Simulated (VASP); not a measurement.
Method: PBE GGA, VASP's PBE PAW potentials (set 64) (plane waves; VASP 6.6.1).

The input files of a VASP run:

### POSCAR
```
Li2Se
1.0
  0.0000000000   3.0000000000   3.0000000000
  3.0000000000   0.0000000000   3.0000000000
  3.0000000000   3.0000000000   0.0000000000
Li Se
2 1
Cart
  1.5000000000   1.5000000000   1.5000000000
  4.5000000000   4.5000000000   4.5000000000
  0.0000000000   0.0000000000   0.0000000000
```

### INCAR
```
SYSTEM = Li2Se
PREC = Accurate; ENCUT = 600; LREAL = F
LASPH = T
EDIFF = 1E-7; NELM = 100; ALGO = Normal
LMAXMIX = 4
ISMEAR = 0; SIGMA = 0.05
GGA = PE
IBRION = 2; NSW = 40; ISIF = 3
EDIFFG = -0.01; PSTRESS = 300
LWAVE = F; LCHARG = F
```

File KPOINTS:
```
Automatic mesh
0
Gamma
6 6 6
0 0 0
```

POTCAR, in this order: Li_sv Se (PBE.64 set). Program: vasp_std.

Output of the run:

**OUTCAR**
```
 ion  position               nearest neighbor table
   1  0.250  0.250  0.250-   3 2.60   3 2.60   3 2.60   3 2.60
   2  0.750  0.750  0.750-   3 2.60   3 2.60   3 2.60   3 2.60
   3  0.000  0.000  0.000-   2 2.60   2 2.60   2 2.60   1 2.60   2 2.60   1 2.60   1 2.60   1 2.60
  LATTYP: Found a face centered cubic cell.
 ALAT       =     6.0000000000
 Subroutine PRICEL returns:
 Original cell was already a primitive cell.
 Subroutine GETGRP returns: Found 48 space group operations
The static configuration has the point symmetry O_h .
The dynamic configuration has the point symmetry O_h .
 Subroutine INISYM returns: Found 48 space group operations
 Subroutine IBZKPT returns following result:
 Found     16 irreducible k-points:

 Following reciprocal coordinates:
            Coordinates               Weight
  0.000000  0.000000  0.000000      1.000000
  0.166667  0.000000  0.000000      8.000000
  0.333333  0.000000  0.000000      8.000000
  0.500000  0.000000  0.000000      4.000000
  0.166667  0.166667  0.000000      6.000000
  0.333333  0.166667  0.000000     24.000000
  0.500000  0.166667  0.000000     24.000000
 -0.333333  0.166667  0.000000     24.000000
 -0.166667  0.166667  0.000000     12.000000
  0.333333  0.333333  0.000000      6.000000
  0.500000  0.333333  0.000000     24.000000
 -0.333333  0.333333  0.000000     12.000000
  0.500000  0.500000  0.000000      3.000000
  0.500000  0.333333  0.166667     24.000000
 -0.333333  0.333333  0.166667     24.000000
 -0.333333  0.500000  0.166667     12.000000
   k-points           NKPTS =     16   k-points in BZ     NKDIM =     16   number of bands    NBANDS=     10
   number of dos      NEDOS =    301   number of ions     NIONS =      3
   total plane-waves  NPLWV =  46656
   dimension x,y,z NGX =    36 NGY =   36 NGZ =   36
   dimension x,y,z NGXF=    72 NGYF=   72 NGZF=   72
   ions per type =               2   1
   PREC   = accura    normal or accurate (medium, high low for compatibility)
   ISTART =      0    job   : 0-new  1-cont  2-samecut
   ICHARG =      2    charge: 1-file 2-atom 10-const
   ISPIN  =      1    spin polarized calculation?
   LNONCOLLINEAR =      F non collinear calculations
   LSORBIT =      F    spin-orbit coupling
   INIWAV =      1    electr: 0-lowe 1-rand  2-diag
   ENCUT  =  600.0 eV  44.10 Ry    6.64 a.u.   8.47  8.47  8.47*2*pi/ulx,y,z
   NELM   =    100;   NELMIN=  2; NELMDL= -5     # of ELM steps
   EDIFF  = 0.1E-06   stopping-criterion for ELM
   LREAL  =      F    real-space projection
   NLSPLINE    = F    spline interpolate recip. space projectors
   LMAXMIX     =    4 max onsite mixed and CHGCAR
   VOSKOWN=      0    Vosko Wilk Nusair interpolation
   EDIFFG = -.1E-01   stopping-criterion for IOM
   NSW    =     40    number of steps for IOM
   NBLOCK =      1;   KBLOCK =     40    inner block; outer block
   IBRION =      2    ionic relax: 0-MD 1-quasi-New 2-CG
   NFREE  =      1    steps in history (QN), initial steepest desc. (CG)
   ISIF   =      3    stress and relaxation
   ISYM   =      2    0-nonsym 1-usesym 2-fastsym
   TEIN   =    0.0    initial temperature
   TEBEG  =    0.0;   TEEND  =   0.0 temperature during run
   SMASS  =  -3.00    Nose mass-parameter (am)
   PSTRESS=  300.0 pullay stress
   NELECT =      12.0000    total number of electrons
   EFERMI =   0.00;   METHOD = LEGACY
   ISMEAR =     0;   SIGMA  =   0.05  broadening in eV -4-tet -1-fermi 0-gaus
   IALGO  =     38    algorithm
   LDIAG  =      T    sub-space diagonalisation (order eigenvalues)
   IMIX   =      4    mixing-type and parameters
     AMIX     =   0.40;   BMIX     =  1.00
     AMIX_MAG =   1.60;   BMIX_MAG =  1.00
     AMIN     =   0.10
   GGA     = PE    functional components
   VOSKOWN =     0    Vosko Wilk Nusair interpolation
...
```

File OSZICAR:
```
       N       E                     dE             d eps       ncg     rms          rms(c)
DAV:   1     0.395137205206E+02    0.39514E+02   -0.61329E+03   320   0.128E+03
DAV:   2    -0.461246615918E+01   -0.44126E+02   -0.43058E+02   386   0.202E+02
DAV:   3    -0.111300374693E+02   -0.65176E+01   -0.64976E+01   580   0.552E+01
DAV:   4    -0.113100958583E+02   -0.18006E+00   -0.17996E+00   438   0.125E+01
DAV:   5    -0.113140853401E+02   -0.39895E-02   -0.39892E-02   484   0.150E+00    0.275E+00
DAV:   6    -0.111375527876E+02    0.17653E+00   -0.31820E-01   346   0.249E+00    0.172E+00
DAV:   7    -0.111235817463E+02    0.13971E-01   -0.15594E-01   430   0.192E+00    0.728E-01
DAV:   8    -0.111313941171E+02   -0.78124E-02   -0.21220E-02   390   0.102E+00    0.198E-01
DAV:   9    -0.111315298721E+02   -0.13576E-03   -0.14107E-03   442   0.226E-01    0.989E-02
DAV:  10    -0.111318556000E+02   -0.32573E-03   -0.61632E-04   344   0.153E-01    0.395E-02
DAV:  11    -0.111318593003E+02   -0.37003E-05   -0.38688E-05   412   0.419E-02    0.761E-03
DAV:  12    -0.111318629875E+02   -0.36872E-05   -0.84190E-06   354   0.195E-02    0.229E-03
DAV:  13    -0.111318628236E+02    0.16383E-06   -0.14040E-07   468   0.276E-03    0.844E-04
DAV:  14    -0.111318628268E+02   -0.31814E-08   -0.26495E-08   332   0.118E-03
   1 F= -.10206225E+01 E0= -.10206225E+01  d E =-.102062E+01
       N       E                     dE             d eps       ncg     rms          rms(c)
DAV:   1    -0.176583574367E+02   -0.65265E+01   -0.23741E+02   322   0.168E+02    0.278E+01
DAV:   2    -0.108271323223E+02    0.68312E+01   -0.78460E+00   336   0.236E+01    0.111E+01
DAV:   3    -0.886537204745E+01    0.19618E+01   -0.54282E+00   324   0.134E+01    0.821E+00
DAV:   4    -0.887484420441E+01   -0.94722E-02   -0.40392E-01   510   0.529E+00    0.115E+00
DAV:   5    -0.883669852773E+01    0.38146E-01   -0.87517E-02   380   0.197E+00    0.380E-01
DAV:   6    -0.883433640899E+01    0.23621E-02   -0.12771E-02   382   0.732E-01    0.464E-01
DAV:   7    -0.883435183796E+01   -0.15429E-04   -0.65885E-04   370   0.236E-01    0.398E-02
DAV:   8    -0.883435097777E+01    0.86019E-06   -0.50429E-05   398   0.865E-02    0.291E-02
DAV:   9    -0.883434956412E+01    0.14137E-05   -0.58174E-06   364   0.254E-02    0.814E-03
DAV:  10    -0.883434835054E+01    0.12136E-05   -0.76303E-07   454   0.102E-02    0.342E-04
DAV:  11    -0.883434836868E+01   -0.18132E-07   -0.39815E-08   214   0.238E-03
   2 F= -.28911329E+01 E0= -.28911329E+01  d E =-.187051E+01
       N       E                     dE             d eps       ncg     rms          rms(c)
DAV:   1    -0.102946884860E+02   -0.14603E+01   -0.88109E+00   334   0.245E+01    0.408E+00
DAV:   2    -0.100338749770E+02    0.26081E+00   -0.13828E+00   446   0.917E+00    0.251E+00
DAV:   3    -0.993302998870E+01    0.10084E+00   -0.25264E-01   362   0.324E+00    0.986E-01
DAV:   4    -0.993029974100E+01    0.27302E-02   -0.13466E-02   492   0.844E-01    0.466E-01
DAV:   5    -0.992990201930E+01    0.39772E-03   -0.23534E-03   578   0.383E-01    0.120E-01
DAV:   6    -0.992982399331E+01    0.78026E-04   -0.21738E-04   428   0.183E-01    0.378E-02
DAV:   7    -0.992982880903E+01   -0.48157E-05   -0.44074E-05   514   0.609E-02    0.987E-03
DAV:   8    -0.992982764211E+01    0.11669E-05   -0.22293E-06   388   0.170E-02    0.213E-03
DAV:   9    -0.992982764006E+01    0.20468E-08   -0.29935E-07   356   0.587E-03
   3 F= -.31619189E+01 E0= -.31619189E+01  d E =-.214130E+01
```

**OUTCAR**
```
------------------------ aborting loop because EDIFF is reached ----------------------------------------
  FORCE on cell =-STRESS in cart. coord.  units (eV):
  Direction    XX          YY          ZZ          XY          YZ          ZX
  --------------------------------------------------------------------------------------
  Total        6.7900780      6.7900780      6.7900780      0.0000000      0.0000000      0.0000000
  in kB      300.9826924    300.9826924    300.9826924      0.0000000      0.0000000      0.0000000
  external PRESSURE =       0.9826924 kB  Pullay stress =     300.0000000 kB
  volume of cell :       36.14
      direct lattice vectors                 reciprocal lattice vectors
    -0.000000000  2.624246396  2.624246396    -0.190530889  0.190530889  0.190530889
     2.624246396 -0.000000000  2.624246396     0.190530889 -0.190530889  0.190530889
     2.624246396  2.624246396  0.000000000     0.190530889  0.190530889 -0.190530889
 POSITION                                       TOTAL-FORCE (eV/Angst)
 -----------------------------------------------------------------------------------
      1.31212      1.31212      1.31212        -0.000000     -0.000000     -0.000000
      3.93637      3.93637      3.93637         0.000000      0.000000      0.000000
     -0.00000      0.00000      0.00000        -0.000000      0.000000      0.000000
 -----------------------------------------------------------------------------------
    total drift:                                0.000000      0.000000      0.000000
  FREE ENERGIE OF THE ION-ELECTRON SYSTEM (eV)
  ---------------------------------------------------
  free  energy   TOTEN  =        -9.9298276401 eV

  energy  without entropy=       -9.9298276401  energy(sigma->0) =       -9.92982764
  enthalpy is  TOTEN    =        -3.1619188607 eV   P V=        6.7679087794

 reached required accuracy - stopping structural energy minimisation
```
(Selected blocks of OUTCAR.)

File CONTCAR:
```
Li2Se
   1.00000000000000
    -0.0000000000000000    2.6242463963473401    2.6242463963473401
     2.6242463963473401   -0.0000000000000000    2.6242463963473401
     2.6242463963473401    2.6242463963473401    0.0000000000000000
  Li              Se
     2     1
Direct
     0.2500000000000000    0.2500000000000000    0.2500000000000000
     0.7500000000000000    0.7500000000000000    0.7500000000000000
     0.0000000000000000    0.0000000000000000    0.0000000000000000
```

Energy and stress use the plane-wave basis of the starting cell.

The compound is Li2Se in the antifluorite structure. This run relaxes it under an external pressure of 30 GPa. Symmetry was kept, so distortions that lower it aren't found.
